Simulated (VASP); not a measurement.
Calculation: PBE GGA, VASP's PBE PAW potentials (set 64) (plane waves; VASP 6.6.1).

A VASP calculation is set up with these files.

POSCAR:
```
TaN
1
    0.0000000000     2.1752800000     2.1752800000
    2.1752800000     0.0000000000     2.1752800000
    2.1752800000     2.1752800000     0.0000000000
Ta N
1 1
Direct
  0.5000000000   0.5000000000   0.5000000000
  0.0000000000   0.0000000000   0.0000000000
```

KPOINTS:
```
Automatic mesh
0
gamma
  13 13 13
0 0 0
```

INCAR:
```
SYSTEM  =  TaN
PREC  =  Accurate; ENCUT  =  400; LREAL  =  .False.
LASPH  =  .True.
EDIFF  =  1E-6; NELM  =  100; ALGO  =  Normal
LMAXMIX  =  6
ISMEAR  =  0; SIGMA  =  0.2
GGA  =  PE
ISIF  =  2
LWAVE  =  .False.; LCHARG  =  .False.
```

POTCAR, in this order: Ta_pv N (PBE.64 set). Program: vasp_std.

At this cut-off the stress carries a Pulay error, which pulls relaxed volumes low. Unless said otherwise, spin-orbit coupling is left out, though it shifts the bands of the heavy elements here.

Task: What does the run give for the energy per atom (σ→0), pressure, band gap (on the k-mesh)?

Result: 
```yaml
energy per atom (σ→0): -10.890 eV/atom
band gap (on the k-mesh): none (metal, semimetal or under 0.01 eV)
pressure: 14.01 GPa
```

OSZICAR:
```
...
DAV:   6    -0.218897714223E+02    0.28892E+01   -0.11684E+01  2328   0.323E+01    0.114E+01
DAV:   7    -0.218159134804E+02    0.73858E-01   -0.39402E-01  2144   0.605E+00    0.750E+00
DAV:   8    -0.217893466860E+02    0.26567E-01   -0.11155E-01  2428   0.325E+00    0.116E+00
DAV:   9    -0.217851673359E+02    0.41794E-02   -0.19255E-02  2272   0.110E+00    0.308E-01
DAV:  10    -0.217850768298E+02    0.90506E-04   -0.17347E-03  2288   0.427E-01    0.850E-02
DAV:  11    -0.217850135356E+02    0.63294E-04   -0.19135E-04  2304   0.124E-01    0.169E-02
DAV:  12    -0.217850127714E+02    0.76422E-06   -0.88068E-06  2244   0.284E-02
   1 F= -.21785013E+02 E0= -.21779061E+02  d E =-.119035E-01
```

The structure is rocksalt TaN from a computed database's entry, with the cell rescaled; how it stands against other phases isn't given here. The cell was not relaxed at this level, and the positive pressure shows that it is compressed. VASP warned that the highest band is occupied, so more bands are needed.
